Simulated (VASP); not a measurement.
# GeOs3 (Pmmn) in VASP: single point with LDA

Aim: the single point of GeOs3 with LDA.

Everything below comes from runs of VASP 6.6.1. Logs are shortened: lines on timing, memory, paths and dates and some standing lists are left out, and cuts for length are marked.

### Step 1. The crystal as given

It takes space group Pmmn (No. 59, orthorhombic). Conventional cell: a = 4.283 Å, b = 5.327 Å, c = 4.507 Å, α = 90.00°, β = 90.00°, γ = 90.00°. Ge (site symmetry mm2) is surrounded by 12 Os at 2.61 to 2.66 Å. Os (site symmetry m) is surrounded by 4 Ge at 2.61 to 2.63 Å and 8 Os at 2.61 to 2.66 Å. Os (site symmetry mm2) is surrounded by 8 Os at 2.61 to 2.63 Å and 4 Ge at 2.63 to 2.66 Å.

The cell was built by a generator and needn't be a form met in nature.

### Step 2. Single point, LDA

INCAR reads:

```
  ALGO = Fast
  EDIFF = 1E-7
  ENCUT = 520
  GGA = CA
  ISIF = 2
  ISMEAR = -1
  LASPH = T
  LCHARG = F
  LREAL = F
  LWAVE = F
  NBANDS = 48
  NELM = 100
  PREC = Accurate
  SIGMA = 0.1
```

KPOINTS reads:

```
k-points
0
Gamma
  6 8 7
```

POSCAR reads:

```
GeOs3
1.0
    5.3271592400      0.0000000000      0.0000000000
    0.0000000000      4.2826378300      0.0000000000
    0.0000000000      0.0000000000      4.5066773400
Ge Os
2 6
Direct
    0.0000000000      0.0000000000      0.3300000000
    0.5000000000      0.5000000000      0.6700000000
    0.2500000000      0.0000000000      0.8330000000
    0.7500000000      0.0000000000      0.8330000000
    0.7500000000      0.5000000000      0.1670000000
    0.2500000000      0.5000000000      0.1670000000
    0.0000000000      0.5000000000      0.6700000000
    0.5000000000      0.0000000000      0.3300000000
```

Potentials or basis: VASP PAW LDA potentials, release 64 (Ge_d, Os).

The run is started by

```bash
cat potpaw_LDA.64/Ge_d/POTCAR potpaw_LDA.64/Os/POTCAR > POTCAR
mpirun -np 1 vasp_std > vasp.out
```

OUTCAR:

```text
EDIFF = 1E-7
   ENCUT = 520
   GGA = CA
   ISIF = 2
   ISMEAR = -1
   LASPH = T
   LREAL = F
   NELM = 100
   PREC = Accurate

 ion  position               nearest neighbor table
   1  0.000  0.000  0.330-   3 2.61   4 2.61   5 2.63   6 2.63   5 2.63   6 2.63   3 2.63   4 2.63
                             7 2.63   7 2.63   8 2.66   8 2.66
   2  0.500  0.500  0.670-   5 2.61   6 2.61   3 2.63   4 2.63   3 2.63   4 2.63   5 2.63   6 2.63
                             8 2.63   8 2.63   7 2.66   7 2.66
   3  0.250  0.000  0.833-   1 2.61   8 2.61   6 2.62   6 2.62   2 2.63   2 2.63   7 2.63   7 2.63
                             8 2.63   1 2.63   4 2.66   4 2.66
   4  0.750  0.000  0.833-   1 2.61   8 2.61   5 2.62   5 2.62   2 2.63   2 2.63   7 2.63   7 2.63
                             8 2.63   1 2.63   3 2.66   3 2.66
   5  0.750  0.500  0.167-   2 2.61   7 2.61   4 2.62   4 2.62   8 2.63   1 2.63   1 2.63   8 2.63
                             2 2.63   7 2.63   6 2.66   6 2.66
   6  0.250  0.500  0.167-   2 2.61   7 2.61   3 2.62   3 2.62   8 2.63   1 2.63   1 2.63   8 2.63
                             2 2.63   7 2.63   5 2.66   5 2.66
   7  0.000  0.500  0.670-   5 2.61   6 2.61   3 2.63   4 2.63   3 2.63   4 2.63   5 2.63   6 2.63
                             1 2.63   1 2.63   2 2.66   2 2.66
   8  0.500  0.000  0.330-   3 2.61   4 2.61   5 2.63   6 2.63   5 2.63   6 2.63   3 2.63   4 2.63
                             2 2.63   2 2.63   1 2.66   1 2.66

  LATTYP: Found a simple orthorhombic cell.
 ALAT       =     4.2826378300
 B/A-ratio  =     1.0523134383
 C/A-ratio  =     1.2438967411

  Lattice vectors:

 A1 = (   0.0000000000,   4.2826378300,   0.0000000000)
 A2 = (   0.0000000000,   0.0000000000,   4.5066773400)
 A3 = (   5.3271592400,   0.0000000000,   0.0000000000)

Analysis of symmetry for initial positions (statically):
=====================================================================
 Subroutine PRICEL returns:
 Original cell was already a primitive cell.

 Routine SETGRP: Setting up the symmetry group for a
 simple orthorhombic supercell.

 Subroutine GETGRP returns: Found  8 space group operations
 (whereof  4 operations were pure point group operations)
 out of a pool of  8 trial point group operations.

The static configuration has the point symmetry C_2v.
 The point group associated with its full space group is D_2h.

Analysis of symmetry for dynamics (positions and initial velocities):
=====================================================================
 Subroutine PRICEL returns:
 Original cell was already a primitive cell.

 Routine SETGRP: Setting up the symmetry group for a
 simple orthorhombic supercell.
[... 128 lines left out ...]
   PSTRESS=    0.0 pullay stress
   NELECT =      76.0000    total number of electrons
   NUPDOWN=      -1.0000    fix difference up-down
   EMIN   =  10.00;   EMAX   =-10.00  energy-range for DOS
   EFERMI =   0.00;   METHOD = LEGACY
   ISMEAR =    -1;   SIGMA  =   0.10  broadening in eV -4-tet -1-fermi 0-gaus
   EFERMI_NEDOS =   21; number of points for ismear=-14 and -15
   IALGO  =     68    algorithm
   IMIX   =      4    mixing-type and parameters
     AMIX     =   0.40;   BMIX     =  1.00
     AMIX_MAG =   1.60;   BMIX_MAG =  1.00
  volume/ion in A,a.u.               =      12.85        86.73
  Fermi-wavevector in a.u.,A,eV,Ry     =   1.480215  2.797201 29.810869  2.191037
  Thomas-Fermi vector in A             =   2.594277
   LORBIT       =      0    0 simple, 1 ext, 2 COOP (PROOUT), +10 PAW based schemes
   GGA     = CA    functional components
   LHFCALC =     F    Hartree Fock is set to
   AEXX    =    0.0000 exact exchange contribution
   IVDW    =     0    specifies the selected vdW correction
   LEPSILON=     F    determine dielectric tensor
   LRPA    =     F    only Hartree local field effects (RPA)
 non-spin polarized calculation
 RMM-DIIS sequential band-by-band and
  energy-cutoff  :      520.00
  volume of cell :      102.82
 maximum number of plane-waves:      2792
 NGX is ok and might be reduce to    40
   NGX = 19   NGY = 15   NGZ = 17

 number of electron      75.9999971 magnetization

 Free energy of the ion-electron system (eV)
  ---------------------------------------------------
  ext. energy  EPLUGINS =         0.00000000
  ---------------------------------------------------
  free energy    TOTEN  =       -82.36453638 eV

  energy without entropy =      -82.15146648  energy(sigma->0) =      -82.25800143

 E-fermi :  10.9729     XC(G=0): -14.4168

 val. band max:       10.9652946765   @ k =   0.3333   0.3750   0.4286
 cond. band min:      10.9734502816   @ k =   0.0000   0.0000   0.0000
 fundamental gap:      0.0081556051
 Fermi energy:        10.9729063886

 k-point     1 :       0.0000    0.0000    0.0000
  band No.  band energies     occupation
      1     -14.4693      2.00000
      2     -14.4620      2.00000
      3     -14.4606      2.00000
      4     -14.4560      2.00000
      5     -14.4511      2.00000
      6     -14.4509      2.00000
[... 1213 lines left out ...]
     47      15.4602      0.00000
     48      15.4616      0.00000

 [... further k-points ...]

------------------------ aborting loop because EDIFF is reached ----------------------------------------

  FORCE on cell =-STRESS in cart. coord.  units (eV):
  Direction    XX          YY          ZZ          XY          YZ          ZX
  --------------------------------------------------------------------------------------
  -------------------------------------------------------------------------------------
  Total       20.8831840     17.2889533     22.8382823      0.0000000      0.0000000      0.0000000
  in kB      325.4196734    269.4112898    355.8856898      0.0000000      0.0000000      0.0000000
  external PRESSURE =     316.9055510 kB  Pullay stress =       0.0000000 kB

 VOLUME and BASIS-vectors are now :
 -----------------------------------------------------------------------------
  energy-cutoff  :      520.00
  volume of cell :      102.82
      direct lattice vectors                 reciprocal lattice vectors
     5.327159240  0.000000000  0.000000000     0.187717310  0.000000000  0.000000000
     0.000000000  4.282637830  0.000000000     0.000000000  0.233500950  0.000000000
     0.000000000  0.000000000  4.506677340     0.000000000  0.000000000  0.221892966

 POSITION                                       TOTAL-FORCE (eV/Angst)
 -----------------------------------------------------------------------------------
      0.00000      0.00000      1.48720         0.000000     -0.000000      0.363925
      2.66358      2.14132      3.01947         0.000000     -0.000000     -0.363925
      1.33179      0.00000      3.75406         0.436252     -0.000000      0.320954
      3.99537      0.00000      3.75406        -0.436252     -0.000000      0.320954
      3.99537      2.14132      0.75262         0.436252     -0.000000     -0.320954
      1.33179      2.14132      0.75262        -0.436252      0.000000     -0.320954
      0.00000      2.14132      3.01947         0.000000     -0.000000     -0.793789
      2.66358      0.00000      1.48720         0.000000     -0.000000      0.793789
 -----------------------------------------------------------------------------------
    total drift:                               -0.000000      0.000000      0.000000

  FREE ENERGIE OF THE ION-ELECTRON SYSTEM (eV)
  ---------------------------------------------------
  free  energy   TOTEN  =       -82.3645363792 eV

  energy  without entropy=      -82.1514664788  energy(sigma->0) =      -82.25800143
```

stdout:

```text
POSCAR found type information on POSCAR GeOs
[... 30 lines left out ...]
 num prob  num prob  num prob  num prob  num prob  num prob  num prob  num prob  num prob  num prob  num prob  num prob  num prob  num prob  num prob  num prob  num prob  num prob  num prob  num prob  num prob  num prob  num prob  num prob  num prob  num prob  num prob  num prob  num prob  num prob  num prob  num prob  num prob  num prob  num prob  num prob  num prob  num prob  num prob  num prob  num prob  num prob RMM:  21    -0.823645363792E+02    0.35670E-08   -0.21241E-07  6257   0.204E-03
```

Run time: 4.2 min. Hardware: 1 thread of Intel Xeon 6975P-C (Granite Rapids), shared host; peak memory 0.39 GiB.

What came out:

| Item | Value |
| --- | --- |
| Free energy | -82.3645 eV |
| Pressure | 31.7 GPa |
| Largest force | 0.794 eV/Å |
| Band gap on the k mesh | none (metal or under the smearing width) |

Forces on the atoms (eV/Å):
```
Ge   0.000  0.000  0.364
Ge   0.000  0.000 -0.364
Os   0.436  0.000  0.321
Os  -0.436  0.000  0.321
Os   0.436  0.000 -0.321
Os  -0.436  0.000 -0.321
Os   0.000  0.000 -0.794
Os   0.000  0.000  0.794
```

Levels at points of the mesh, in eV from the Fermi level:
```tsv
k point	band 35	band 36	band 37	band 38	band 39	band 40	band 41	band 42
(0.00, 0.00, 0.00)	-0.79	-0.46	0.00	0.19	0.21	0.65	1.00	1.33
(0.50, 0.00, 0.00)	-0.89	-0.89	-0.09	-0.09	0.16	0.16	1.03	1.03
(0.00, 0.50, 0.00)	-0.69	-0.69	-0.40	-0.40	0.35	0.35	0.50	0.50
(0.50, 0.50, 0.00)	-0.82	-0.82	-0.68	-0.68	-0.03	-0.03	1.18	1.18
```

Caveat: the pressure on the cell as given is tens of GPa.
